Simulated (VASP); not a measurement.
Consider the following.

```yaml
crystal:
  lattice:
    - [-1.74681, 1.74681, 1.74681]
    - [1.74681, -1.74681, 1.74681]
    - [1.74681, 1.74681, -1.74681]
  atoms:
    - { symbol: Li, position: [0.00000, 0.00000, 0.00000] }
```

Calculation: SCAN meta-GGA, VASP's PBE PAW potentials (set 64) (plane waves; VASP). Run with 520 eV cut-off, 15×15×15 Γ-centred mesh, first-order Methfessel-Paxton smearing of 0.10 eV, potentials Li_sv.

**Question.** The job: Li (bcc), 1 atom, SCAN, static run, 520 eV, 15×15×15 Γ-centred mesh. Roughly how much core time does it take on a busy server core?

**Answer.** About 90 core-seconds (one run on a shared machine, a rough figure). It had 120 irreducible k-points, 5 bands, up to 603 plane waves and 97 electronic steps.

The compound is Li in the bcc structure. This cell is one point of a volume scan, at 1.06 of the reference volume.
